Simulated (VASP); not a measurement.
Level of the run: revPBE GGA, VASP's PBE PAW potentials (set 64) (plane waves; VASP 6.6.1).

The input files of a VASP run:

File KPOINTS:
```
Regular mesh
0
Gamma
  4 4 4
0.5 0.5 0.5
```

### POSCAR
```
InN
1
    0.0000000000     2.4879290000     2.4879290000
    2.4879290000     0.0000000000     2.4879290000
    2.4879290000     2.4879290000     0.0000000000
In N
1 1
Direct
  0.0000000000   0.0000000000   0.0000000000
  0.2500000000   0.2500000000   0.2500000000
```

INCAR:
```
! general
SYSTEM  = InN
PREC    = Accurate
ENCUT   = 400
LREAL   = .False.
LASPH   = .True.

! electronic loop
EDIFF   = 1E-6
NELM    = 100
ALGO    = Normal
LMAXMIX = 4

! smearing
ISMEAR  = -1
SIGMA   = 0.2

! functional
GGA     = RE

! ions
ISIF    = 2

! output
LWAVE   = .False.
LCHARG  = .False.
```

POTCAR, in this order: In_d N (PBE.64 set). Program: vasp_std.

Task: What will the output report for the number of irreducible k-points (NKPTS), largest plane-wave count, number of space-group operations, FFT grid (NGX, NGY, NGZ)?

Result: 
```json
{
 "number of irreducible k-points (NKPTS)": "10",
 "largest_plane_wave_count": "565",
 "number_of_space_group_operations": "24",
 "FFT grid (NGX, NGY, NGZ)": "24 × 24 × 24"
}
```

The structure comes from a computed database's InN entry; how it stands against other phases isn't given here. The cell was not relaxed at this level. The k-mesh is coarse (spacing up to 0.55 per Å, 2π included), so energies from this run may not be converged in it; the counts above follow from the input and carry no such error. The run is one of a series of settings (SIGMA = 0.2, KPOINTS 4×4×4 Γ-centred mesh shifted by (0.5, 0.5, 0.5) against the base run), some of them coarse on purpose.
